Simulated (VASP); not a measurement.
BiB2As: single point with PBE

The system is BiB2As.

```
CELL_PARAMETERS angstrom
1.81775 1.04948 5.96274
-1.81775 1.04948 5.96274
0.00000 -2.09896 5.96274
ATOMIC_POSITIONS crystal
As 0.00191 0.00191 0.00191
Bi 0.49922 0.49922 0.49922
B 0.63266 0.63266 0.63266
B 0.11620 0.11620 0.11620
```

The cell was built by a generator and needn't be a form met in nature.

- Program: VASP 6.6.1
- Task: single point
- Functional: PBE
- Potentials or basis: VASP PAW PBE potentials, release 64 (As, Bi_d, B)
- Cutoff: 520 eV
- k mesh: 6 × 6 × 6
- Occupations: gaussian, width 0.01 eV
- Spin: no spin polarisation

```
Pressure               : 1.7 GPa
Largest force          : 0.108 eV/Å
Band gap on the k mesh : 0.37 eV, indirect (least direct gap 0.54 eV)
```

Forces in eV/Å, atoms in the order of the input:
```
As   0.000  0.000 -0.108
Bi   0.000  0.000  0.053
B    0.000  0.000  0.017
B    0.000  0.000  0.038
```

Levels at points of the mesh, in eV from the valence-band top:
```csv
k point,band 9,band 10,band 11,band 12,band 13,band 14,band 15,band 16,band 17,band 18
"(0.00, 0.00, 0.00)",-2.51,-2.51,-0.68,0.00,0.00,0.54,1.70,2.42,2.42,2.86
"(0.50, 0.00, 0.00)",-7.57,-5.15,-4.56,-3.93,-2.64,0.88,2.29,3.78,4.55,5.42
"(0.50, 0.50, 0.00)",-8.37,-4.33,-4.30,-2.08,-1.84,0.37,0.68,1.24,3.93,4.26
"(0.50, 0.50, 0.50)",-4.85,-2.31,-2.31,-0.67,-0.67,0.50,2.27,3.19,3.19,4.28
```

Wall time 61 s on 1 thread of Intel(R) Xeon(R) Platinum 8488C (Sapphire Rapids), on a shared host, peak memory 0.34 GiB.

Caveat: spin-orbit coupling is left out, which as a rule narrows the gap of such compounds by several tenths of an eV. A k mesh can miss the band edges.
